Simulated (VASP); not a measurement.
All values below come from PBE GGA, VASP's PBE PAW potentials (set 64) (plane waves; VASP 6.6.1).

A VASP calculation is set up with these files.

**INCAR**
```
# general
SYSTEM  = MnSb
PREC    = Accurate
ENCUT   = 400
LREAL   = F
LASPH   = T

# electronic loop
EDIFF   = 1E-6
NELM    = 100
ALGO    = Normal
LMAXMIX = 4

# smearing
ISMEAR  = 1
SIGMA   = 0.1

# functional
GGA     = PE

# spin
ISPIN   = 2
MAGMOM  = 2*3.6 2*0.0

# ions
IBRION  = 2
NSW     = 60
ISIF    = 3
EDIFFG  = -0.02

# output
LWAVE   = F
LCHARG  = F
LORBIT  = 10
```

File POSCAR:
```
MnSb
1
    2.0409833741    -3.5350869809    -0.0000000000
    2.0409833741     3.5350869809    -0.0000000000
   -0.0000000000     0.0000000000     5.6394692994
Mn Sb
2 2
Direct
  0.0000000000   0.0000000000   0.5000000000
  0.0000000000   0.0000000000   1.0000000000
  0.3333330000   0.6666670000   0.2500000000
  0.6666670000   0.3333330000   0.7500000000
```

KPOINTS:
```
Automatic mesh
0
Gamma
8 8 5
0 0 0
```

POTCAR, in this order: Mn_pv Sb (PBE.64 set). Program: vasp_std.

Output of the run:

### OUTCAR
```
 ion  position               nearest neighbor table
   1  0.000  0.000  0.500-   3 2.75   4 2.75   4 2.75   3 2.75   4 2.75   3 2.75   2 2.82   2 2.82
  LATTYP: Found a hexagonal cell.
 ALAT       =     4.0819668171
 C/A-ratio  =     1.3815568700
 Subroutine PRICEL returns:
 Original cell was already a primitive cell.
 Subroutine GETGRP returns: Found 24 space group operations
The static configuration has the point symmetry D_3d.
 The point group associated with its full space group is D_6h.
The dynamic configuration has the point symmetry D_3d.
The overall configuration has the point symmetry D_3d.
 Subroutine INISYM returns: Found 24 space group operations
 Subroutine IBZKPT returns following result:
 Found     30 irreducible k-points:

 Following reciprocal coordinates:
            Coordinates               Weight
  0.000000  0.000000  0.000000      1.000000
  0.125000  0.000000  0.000000      6.000000
  0.250000  0.000000  0.000000      6.000000
  0.375000 -0.000000  0.000000      6.000000
  0.500000  0.000000  0.000000      3.000000
  0.125000  0.125000  0.000000      6.000000
  0.250000  0.125000  0.000000     12.000000
  0.375000  0.125000  0.000000     12.000000
  0.250000  0.250000  0.000000      6.000000
  0.375000  0.250000  0.000000      6.000000
  0.000000  0.000000  0.200000      2.000000
  0.125000  0.000000  0.200000     12.000000
  0.250000  0.000000  0.200000     12.000000
  0.375000 -0.000000  0.200000     12.000000
  0.500000  0.000000  0.200000      6.000000
  0.125000  0.125000  0.200000     12.000000
  0.250000  0.125000  0.200000     24.000000
  0.375000  0.125000  0.200000     24.000000
  0.250000  0.250000  0.200000     12.000000
  0.375000  0.250000  0.200000     12.000000
  0.000000  0.000000  0.400000      2.000000
  0.125000  0.000000  0.400000     12.000000
...
```

### OSZICAR
```
       N       E                     dE             d eps       ncg     rms          rms(c)
DAV:   1     0.272894104666E+03    0.27289E+03   -0.16781E+04  3648   0.114E+03
DAV:   2    -0.133089643658E+02   -0.28620E+03   -0.27573E+03  3252   0.343E+02
DAV:   3    -0.278304399185E+02   -0.14521E+02   -0.14130E+02  3764   0.859E+01
DAV:   4    -0.281335992107E+02   -0.30316E+00   -0.30203E+00  3412   0.120E+01
DAV:   5    -0.281397607458E+02   -0.61615E-02   -0.61608E-02  3564   0.201E+00    0.150E+01
DAV:   6    -0.293579557752E+02   -0.12182E+01   -0.29458E+01  3384   0.543E+01    0.194E+01
DAV:   7    -0.262867058150E+02    0.30712E+01   -0.12236E+01  3248   0.382E+01    0.585E+00
DAV:   8    -0.263696967711E+02   -0.82991E-01   -0.67657E-01  3288   0.458E+00    0.281E+00
DAV:   9    -0.263619440236E+02    0.77527E-02   -0.16320E-01  3368   0.330E+00    0.123E+00
DAV:  10    -0.263648664073E+02   -0.29224E-02   -0.14178E-02  3308   0.824E-01    0.700E-01
DAV:  11    -0.263657135808E+02   -0.84717E-03   -0.18990E-03  3652   0.365E-01    0.327E-01
DAV:  12    -0.263658563149E+02   -0.14273E-03   -0.84427E-04  3578   0.246E-01    0.125E-01
DAV:  13    -0.263658641793E+02   -0.78644E-05   -0.13252E-04  3456   0.847E-02    0.796E-02
DAV:  14    -0.263658880168E+02   -0.23838E-04   -0.67445E-05  3470   0.682E-02    0.264E-02
DAV:  15    -0.263658873368E+02    0.67998E-06   -0.38168E-06  3106   0.174E-02
   1 F= -.26365887E+02 E0= -.26366281E+02  d E =-.263659E+02  mag=     6.3816
       N       E                     dE             d eps       ncg     rms          rms(c)
DAV:   1    -0.264906811787E+02   -0.12479E+00   -0.15543E+00  3284   0.140E+01    0.338E+00
DAV:   2    -0.265022462706E+02   -0.11565E-01   -0.12431E+00  3322   0.128E+01    0.405E+00
DAV:   3    -0.263708045187E+02    0.13144E+00   -0.34120E-01  3294   0.692E+00    0.600E-01
DAV:   4    -0.263695043920E+02    0.13001E-02   -0.20105E-02  3240   0.644E-01    0.378E-01
DAV:   5    -0.263681677623E+02    0.13366E-02   -0.51954E-03  3408   0.693E-01    0.136E-01
DAV:   6    -0.263681382392E+02    0.29523E-04   -0.26262E-04  3274   0.140E-01    0.787E-02
DAV:   7    -0.263681115782E+02    0.26661E-04   -0.45251E-05  3538   0.532E-02    0.214E-02
DAV:   8    -0.263681134446E+02   -0.18664E-05   -0.52850E-06  3194   0.183E-02    0.680E-03
DAV:   9    -0.263681127067E+02    0.73793E-06   -0.44740E-07  1670   0.551E-03
   2 F= -.26368113E+02 E0= -.26368386E+02  d E =-.222537E-02  mag=     6.3488
       N       E                     dE             d eps       ncg     rms          rms(c)
DAV:   1    -0.263724960538E+02   -0.43826E-02   -0.52950E-02  3250   0.261E+00    0.633E-01
DAV:   2    -0.263732199430E+02   -0.72389E-03   -0.45532E-02  3338   0.247E+00    0.778E-01
DAV:   3    -0.263683323746E+02    0.48876E-02   -0.11709E-02  3324   0.127E+00    0.947E-02
DAV:   4    -0.263682835805E+02    0.48794E-04   -0.71858E-04  3284   0.132E-01    0.716E-02
DAV:   5    -0.263682441562E+02    0.39424E-04   -0.18597E-04  3410   0.129E-01    0.208E-02
DAV:   6    -0.263682466914E+02   -0.25352E-05   -0.67246E-06  3198   0.180E-02    0.121E-02
DAV:   7    -0.263682463646E+02    0.32680E-06   -0.13109E-06  2032   0.866E-03
   3 F= -.26368246E+02 E0= -.26368528E+02  d E =-.235903E-02  mag=     6.3560
       N       E                     dE             d eps       ncg     rms          rms(c)
DAV:   1    -0.263712410982E+02   -0.29944E-02   -0.57547E-02  3230   0.204E+00    0.446E-01
DAV:   2    -0.263706522264E+02    0.58887E-03   -0.18671E-02  3376   0.154E+00    0.480E-01
DAV:   3    -0.263686995306E+02    0.19527E-02   -0.54224E-03  3296   0.882E-01    0.132E-01
DAV:   4    -0.263686119835E+02    0.87547E-04   -0.51604E-04  3250   0.130E-01    0.659E-02
DAV:   5    -0.263685756374E+02    0.36346E-04   -0.10996E-04  3510   0.978E-02    0.190E-02
DAV:   6    -0.263685734253E+02    0.22121E-05   -0.72088E-06  2898   0.209E-02    0.913E-03
DAV:   7    -0.263685800485E+02   -0.66231E-05   -0.10282E-06  1790   0.758E-03    0.305E-03
DAV:   8    -0.263685807267E+02   -0.67820E-06   -0.20710E-07  1584   0.370E-03
   4 F= -.26368581E+02 E0= -.26368816E+02  d E =-.334362E-03  mag=     6.3641
```

OUTCAR:
```
------------------------ aborting loop because EDIFF is reached ----------------------------------------
  FORCE on cell =-STRESS in cart. coord.  units (eV):
  Direction    XX          YY          ZZ          XY          YZ          ZX
  --------------------------------------------------------------------------------------
  Total        0.0685453      0.0685453     -0.0233758      0.0000000      0.0000000      0.0000000
  in kB        1.3616736      1.3616736     -0.4643678      0.0000000      0.0000000      0.0000000
  external PRESSURE =       0.7529931 kB  Pullay stress =       0.0000000 kB
  volume of cell :       80.65
      direct lattice vectors                 reciprocal lattice vectors
     2.039707043 -3.532876311 -0.000000000     0.245133242 -0.141527740  0.000000000
     2.039707043  3.532876311  0.000000000     0.245133242  0.141527740  0.000000000
    -0.000000000  0.000000000  5.596143307    -0.000000000 -0.000000000  0.178694495
 POSITION                                       TOTAL-FORCE (eV/Angst)
 -----------------------------------------------------------------------------------
     -0.00000      0.00000      2.79807        -0.000000     -0.000000      0.000000
      0.00000     -0.00000      0.00000        -0.000000     -0.000000      0.000000
      2.03971      1.17763      1.39904         0.000000     -0.000000      0.000000
      2.03971     -1.17763      4.19711         0.000000      0.000000     -0.000000
 -----------------------------------------------------------------------------------
    total drift:                                0.000000      0.000000      0.000000
  FREE ENERGIE OF THE ION-ELECTRON SYSTEM (eV)
  ---------------------------------------------------
  free  energy   TOTEN  =       -26.3685807267 eV

  energy  without entropy=      -26.3692867713  energy(sigma->0) =      -26.36881607

 total charge

# of ion       s       p       d       tot
------------------------------------------
    1        0.285   6.236   5.076  11.597
    2        0.285   6.236   5.076  11.597
    3        1.132   1.291   0.050   2.473
    4        1.132   1.291   0.050   2.473
--------------------------------------------------
tot          2.833  15.053  10.252  28.138

 magnetization (x)

# of ion       s       p       d       tot
------------------------------------------
    1        0.033   0.029   3.161   3.223
    2        0.033   0.029   3.161   3.223
    3        0.004  -0.134   0.007  -0.124
    4        0.004  -0.134   0.007  -0.124
--------------------------------------------------
tot          0.073  -0.211   6.336   6.199

 reached required accuracy - stopping structural energy minimisation
```
(Selected blocks of OUTCAR.)

File CONTCAR:
```
MnSb
   1.00000000000000
     2.0397070431432747   -3.5328763106850949   -0.0000000000000000
     2.0397070431432747    3.5328763106850949    0.0000000000000000
    -0.0000000000000000    0.0000000000000000    5.5961433072293332
  Mn              Sb
     2     2
Direct
     0.0000000000000000    0.0000000000000000    0.5000000000000000
     0.0000000000000000    0.0000000000000000    0.0000000000000000
     0.3333330000000032    0.6666669999999968    0.2500000000000000
     0.6666669999999968    0.3333330000000032    0.7500000000000000
```

The moments were started parallel, and other spin orders were not tried in this run.

The compound is MnSb in the NiAs type structure. This run relaxes it. Symmetry was kept, so distortions that lower it aren't found. The start is the result of an earlier pass.
